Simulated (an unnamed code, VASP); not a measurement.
**RuBr2 (2H RuBr2 monolayer): VASP beside the unnamed code**

One calculation is typed for both programs; each brings its own data sets. How far apart do they land? Of the first pair: The structure shown is the end of the unnamed-code relaxation below.

Method: plane waves, with VASP 6.6.1 beside it; PBE, DFT+U, in the unnamed code.

## 1. The starting structure

The cell holds 3 atoms: 1 Ru and 2 Br. Its edges and angles: a = 3.659 Å, b = 3.659 Å, c = 16.450 Å, α = 90.0°, β = 90.0°, γ = 120.0°. As first built, before any earlier steps moved the atoms or strained the cell (in the runner's words): own sheet built from covalent radii; start for a relaxation. Vacuum lies along c.

## 2. The unnamed code: relaxation, PBE, DFT+U

The unnamed code runs on its default PAW (the set named soft_2) files.

This run makes the geometry at which the two programs are then compared.

Input file input.yaml:

```yaml
crystal:
  lattice:
    - [3.38884, 0.0, 0.0]
    - [-1.69442, 2.934822, 0.0]
    - [0.0, 0.0, 16.45]
  atoms:
    - { symbol: Ru, position: [0.0, 0.0, 0.5], spin: 2.0 }
    - { symbol: Br, position: [0.33333333, 0.66666667, 0.60471691] }
    - { symbol: Br, position: [0.33333333, 0.66666667, 0.39528309] }
magnetization:
  spin_polarized: true
kpoints:
  mp_grid: { grid: [6, 6, 1] }
scf:
  occupations: { method: fermi_dirac, width: 0.05 }
  max_iter: 100
hamiltonian:
  xc: pbe
  hubbard: { sites: [{ species: Ru, l: d, u_eff: 1.0 }] }
relax:
  adjacent_minimum: "off"
  f_tol: 0.05
  max_steps: 40
  cell: { fix: [c, alpha, beta] }
```

Run with:

```bash
> dft run input.yaml --threads 4 --pin off --max-ram 10240MiB --backend cpu --events-out ev --progress --plain --runs-dir out
```

Numbers of over 12 decimals in the logs are rounded to 6 here.

The log of the run:

```text
Ru: projections on atomic orbitals take those of the free atom [Ar 3d10] 4s2 4p6 4d7 5s1, of charge +0.00 (hamiltonian.pseudopotentials.projection_atoms); the dataset's partial waves leave at most 8.1e-6 of an orbital's norm unspanned inside its sphere
Br: projections on atomic orbitals take those of the free atom [Ar 3d10] 4s2 4p5, of charge +0.00 (hamiltonian.pseudopotentials.projection_atoms); the dataset's partial waves leave at most 2.8e-6 of an orbital's norm unspanned inside its sphere
Engine: dft, x86_64-unknown-linux-gnu
Pseudopotentials: kind: paw
Pseudopotential: Ru, paw, valence charge 16, recommended cutoff 420 eV (normal), Ru.paw
Pseudopotential: Br, paw, valence charge 7, recommended cutoff 420 eV (normal), Br.paw
Functional definition: PBE
  parameter kappa = 0.804
  parameter beta = 0.066725
  exchange = pbe_x(kappa = kappa, mu = beta*pi^2/3)
  correlation = pbe_c(beta = beta)
Crystal: 3 atoms, lattice volume = 163.606 Å³
Basis set: ecut = 420 eV, 3199 PW (Γ), exchange–correlation on 48×48×240 points (8 copies of the dense FFT grid, shifted against one another)
Bands: 20, of which v1, the nominal top of the filled ones, is band 15 counted from 1 (14 counted from 0)
Symmetry: 12 space group operations
Space group: P-6m2 (ITA 187), of the structure as read, at distance tolerance 5.5e-5 Å
Magnetic group: BNS 187.209 (UNI 1439), of the structure as read, at distance tolerance 5.5e-5 Å
k-points: 7 of 36 (time reversal used)
Non-local potential: Ru, projectors of the file, l = 0: 3, l = 1: 2, l = 2: 2, l = 3: 1
Non-local potential: Br, projectors of the file, l = 0: 2, l = 1: 2, l = 2: 2
PAW form: soft (Blöchl's): semilocal exchange-correlation on the pseudo side does not see the compensation charge
PAW one-centre angular grid: Ru, 590 points (default); XC on 64 Gauss nodes
PAW one-centre angular grid: Br, 110 points (default); XC on 64 Gauss nodes
Initial density: superposition of atomic densities (neutral atoms: chi_scale 0, normalization atom)
Starting moments: Σ|m| = 2 μB on 1 of 3 sites
Initial wavefunctions: pseudopotential atomic-orbital guess
Functional: x = pbe(κ = 0.804, μ = 0.219515), c = pbe(β = 0.066725)
SCF iter   1: F=—  HF=-11443.145288 eV  |F-HF|=—  |Δ(HF+E_count)|=         —  Δρ=2.39e-2 (↑9.35e-3 ↓2.39e-2)  dr2=1.33e0  dr2_m=2.19e-1  M=2.877 μB ∫|m|=2.880 μB  β_m=1.00  ethr=3.10e-3  ⟨swp⟩=9.5  Hψ=1756  notcnv=0
preconditioner: auto → none  [metal: Δε(μ)=0.083 eV  Ē_g=9.544 eV  σ=0.050 eV  W_gap=0.34  n_scr=10 (ndim 8)  ℏωp=13.6 eV  f_vac=0.574  D(μ)=5.58/eV (n_scr^D=54)  sad-step TF]
SCF iter   2: F=—  HF=-11443.091526 eV  |F-HF|=—  |Δ(HF+E_count)|=   5.38e-2  Δρ=1.13e-2 (↑5.73e-3 ↓1.13e-2)  dr2=2.88e-1  dr2_m=5.85e-2  M=3.347 μB ∫|m|=3.356 μB  β_m=1.00  ethr=3.10e-3  ⟨swp⟩=2.3  Hψ=505  notcnv=0
SCF iter   3: F=—  HF=-11443.094323 eV  |F-HF|=—  |Δ(HF+E_count)|=   2.80e-3  Δρ=4.52e-3 (↑4.06e-3 ↓4.52e-3)  dr2=2.86e-2  dr2_m=1.56e-2  M=3.601 μB ∫|m|=3.615 μB  β_m=1.00  ethr=9.61e-4  ⟨swp⟩=2.4  Hψ=501  notcnv=0
SCF iter   4: F=—  HF=-11443.127152 eV  |F-HF|=—  |Δ(HF+E_count)|=   3.28e-2  Δρ=2.62e-3 (↑2.62e-3 ↓2.21e-3)  dr2=8.36e-3  dr2_m=4.40e-3  M=3.733 μB ∫|m|=3.749 μB  β_m=1.00  ethr=9.53e-5  ⟨swp⟩=2.8  Hψ=560  notcnv=0  defer=1
SCF iter   5: F=—  HF=-11443.149517 eV  |F-HF|=—  |Δ(HF+E_count)|=   2.24e-2  Δρ=1.17e-3 (↑1.14e-3 ↓1.17e-3)  dr2=5.43e-4  dr2_m=1.43e-3  M=3.799 μB ∫|m|=3.818 μB  β_m=1.00  ethr=2.79e-5  ⟨swp⟩=2.0  Hψ=520  notcnv=0  defer=1
SCF iter   6: F=—  HF=-11443.164719 eV  |F-HF|=—  |Δ(HF+E_count)|=   1.52e-2  Δρ=1.03e-3 (↑9.42e-4 ↓1.03e-3)  dr2=1.28e-3  dr2_m=1.07e-3  M=3.852 μB ∫|m|=3.872 μB  β_m=0.30  ethr=1.81e-6  ⟨swp⟩=2.3  Hψ=527  notcnv=0  defer=1
Mixer restart at iter 6: flushing history
spin-set hold released at iteration 6 (site moments contracting): the magnetisation degrees of freedom join the quasi-Newton model from the next iteration; the mixer history was flushed
SCF iter   7: F=—  HF=-11443.174691 eV  |F-HF|=—  |Δ(HF+E_count)|=   9.97e-3  Δρ=1.03e-3 (↑1.03e-3 ↓8.12e-4)  dr2=4.39e-4  dr2_m=1.00e-3  M=3.866 μB ∫|m|=3.887 μB  β_m=0.65  ethr=1.81e-6  ⟨swp⟩=2.4  Hψ=529  notcnv=0  defer=1
SCF iter   8: F=—  HF=-11443.195227 eV  |F-HF|=—  |Δ(HF+E_count)|=   2.05e-2  Δρ=3.07e-3 (↑7.11e-4 ↓3.07e-3)  dr2=6.10e-2  dr2_m=3.24e-3  M=3.940 μB ∫|m|=3.961 μB  β_m=0.34  ethr=1.46e-6  ⟨swp⟩=3.0  Hψ=660  notcnv=0  defer=1  recentre
SCF iter   9: F=—  HF=-11443.186355 eV  |F-HF|=—  |Δ(HF+E_count)|=   8.87e-3  Δρ=6.42e-4 (↑6.42e-4 ↓6.17e-4)  dr2=5.39e-5  dr2_m=5.46e-4  M=3.912 μB ∫|m|=3.934 μB  β_m=0.63  ethr=1.46e-6  ⟨swp⟩=3.0  Hψ=703  notcnv=0  defer=1
SCF iter  10: F=—  HF=-11443.186860 eV  |F-HF|=—  |Δ(HF+E_count)|=   5.05e-4  Δρ=1.54e-4 (↑1.10e-4 ↓1.54e-4)  dr2=5.08e-6  dr2_m=2.17e-5  M=3.927 μB ∫|m|=3.950 μB  β_m=0.82  ethr=1.80e-7  ⟨swp⟩=2.6  Hψ=608  notcnv=0  defer=1
[...]
SCF iter   8: F=-11443.569873 eV  HF=-11443.569873 eV  |F-HF|=1.09e-7  |Δ(HF+E_count)|=   4.41e-7  Δρ=9.15e-6 (↑5.81e-6 ↓9.15e-6)  dr2=3.90e-8  dr2_m=8.01e-8  M=3.973 μB ∫|m|=3.996 μB  β_m=0.84  ethr=1.00e-9  ⟨swp⟩=3.8  Hψ=1196  notcnv=0
SCF iter   9: F=-11443.569873 eV  HF=-11443.569873 eV  |F-HF|=1.93e-9  |Δ(HF+E_count)|=   2.11e-7  Δρ=2.69e-6 (↑1.31e-6 ↓2.69e-6)  dr2=8.66e-9  dr2_m=3.64e-9  M=3.973 μB ∫|m|=3.996 μB  ethr=1.30e-10  ⟨swp⟩=2.1  Hψ=1008  notcnv=0
SCF 3 converged in 9 iterations: F = -11443.569873 eV  dr2 = 8.66e-9
relax step   3: F+E_penalty+E_count = -11443.56987334 eV  Δ(F+E_penalty+E_count) = -5.186e-2 eV  max|allowed force component| = 1.130e-1 eV/Å  Δτ_max = 0.1182 Å  P = +0.068 GPa  Ω = 192.957 Å³  energy of the carried Pulay correction = -1.940e-3 eV  fix = [c, alpha, beta]  reactions: c +0.316 GPa  (9 SCF iters, dr2 threshold 3.00e-7 eV, accepted)
[...]
relax step   4: F+E_penalty+E_count = -11443.57291268 eV  Δ(F+E_penalty+E_count) = -3.039e-3 eV  max|allowed force component| = 3.068e-3 eV/Å  Δτ_max = 0.0233 Å  P = -0.000 GPa  Ω = 190.758 Å³  energy of the carried Pulay correction = -1.805e-3 eV  fix = [c, alpha, beta]  reactions: c -0.013 GPa  (8 SCF iters, dr2 threshold 3.00e-7 eV, accepted)
[...]
relax step   5: F+E_penalty+E_count = -11443.57565454 eV  Δ(F+E_penalty+E_count) = -2.742e-3 eV  max|allowed force component| = 3.051e-3 eV/Å  Δτ_max = 0.0000 Å  P = +0.026 GPa  Ω = 190.758 Å³  fix = [c, alpha, beta]  reactions: c -0.009 GPa  stress off target by 4.31e-2 GPa on what of the cell is left free  SCF on the basis re-selected at this cell (its energy is not comparable with the rows above)  (8 SCF iters)
basis re-selected at this cell: Δ(F+E_penalty+E_count) = -2.742e-3 eV, ΔP = +0.026 GPa vs the last step (what re-selecting the basis moved, of the pressure what is left beyond the Pulay correction that the steps carried, after the strain that the cell walked since its last selection, with what the two solves' SCF thresholds leave and, on support functions, any second-order correction that the steps lacked; it is no measure of the basis error at this ecutwfc). The dense FFT grid was sized anew with the basis: this SCF ran on 25×25×120 points, the steps before it on 24×24×120, so part of this shift can come from that change (see relax.cell in the input reference). [rest of the remark cut]
SCF converged after 8 iterations
Magnetization: 3.9872 μB (16.9936 up, 13.0064 down)
Absolute magnetization: 4.0084 μB (∫|ρ↑−ρ↓|, with the PAW one-centre terms)
Spin contamination: 0.0112 ħ² per cell (⟨S²⟩ above its minimum at these occupations)
Per-site moments (μB) at R_I (Å): [(2.958309, 1.128573), (0.305289, 1.128573), (0.305289, 1.128573)]
Free energy (F): -11443.575655 eV
Harris-Foulkes:  -11443.575655 eV  (|F-HF|=5.46e-12)
Internal energy: -11443.572751 eV  (E = F + TS)
E sigma→0 (E₀):  -11443.574203 eV
Entropy (-TS):   -0.002904 eV (-0.968 meV/atom)
Fermi energy:    -0.478469 eV
--- Per-component energies (eV) ---
  E_band       = -528.445966
  E_kinetic    = 776.272175
  E_local      = -12672.413946  (includes V_loc(G=0)·N_el)
  E_nonlocal   = 490.919807
  E_hartree    = 5784.126589
  E_xc         = -714.753669
  E_vxc        = -439.969101  (∫ρ·V_xc dr)
  E_hubbard    = 0.563270  (on-site DFT+U / exact-exchange correction)
  E_vhub       = -2.296843  (the Hubbard potential's part of the band-sum identity)
  E_paw        = -7957.400992  (= ΣΔE_a)
  E_vpaw       = -249.210946  (= ΣTr[D̂ρ^β])
  E_aug_tail   = -0.000172  (compensation charges beyond the density's cutoff)
  E_ewald      = 2849.114188
  E_smearing   = -0.002904  (= −TS)
  E_closure    = 0.000000  (closes the sum)
  Σ components = -11443.575655   (vs F -11443.575655, Δ=0.00e0)
--- Forces (eV/Å), atoms counted from 1 ---
  atom   1  Ru     0.00000000     0.00000000     0.00000000
  atom   2  Br    -0.00000000     0.00000000    -0.00305055
  atom   3  Br     0.00000000     0.00000000     0.00305055
  max |Σ_I F_I| component: 1.20e-16 eV/Å
--- Stress (GPa, compression-positive) ---
        0.043133       0.000000       0.000000
        0.000000       0.043133       0.000000
        0.000000       0.000000      -0.008737
  P = ⅓ Tr σ = 0.0258 GPa (0.258 kbar)
Occupation matrices written to <dir>
--- Relaxed structure (4 steps of the walk, 4 accepted, 1 SCFs on fresh bases) ---
  F+E_penalty+E_count = -11443.57565454 eV   max|allowed force component| = 3.051e-3 eV/Å   (the final SCF, on the basis selected at the relaxed cell)
  cell:  # Å, volume = 190.7583 Å³
    - [3.659261, 0, 0.0]
    - [-1.829631, 3.169013, 0.0]
    - [0.0, 0.0, 16.45]
  atoms:
    - { symbol: Ru, position: [3.7007434429898756e-17, 3.289549685743081e-17, 0.5] }
    - { symbol: Br, position: [0.333333, 0.666667, 0.605676] }
    - { symbol: Br, position: [0.333333, 0.666667, 0.394324] }
```

The job ended after 4.9 s (4 threads of Intel Xeon 6975P-C (Granite Rapids), shared host; peak memory 0.54 GiB).

Reading the cycles: dr2 is the Hartree energy of the density residual (eV), the measure of convergence; HF is the Harris–Foulkes estimate of the energy, which meets the free energy F at convergence.

(Continued in part 2 of 2.)

[Lines on the potential files, build, host, timing and source positions are cut from VASP's logs without a mark.]

[Logs are printed without paths, hosts, clocks, repeated set-up lines and the standing remarks that a program may print on its own settings, such as how far it seeks lower states.]

[Hosts, paths, dates, database ids (printed as entryN), source tags and the programs' standing remarks are cut or masked in the printed files.]

[VASP runs that did not converge can be left out without a line of their own.]
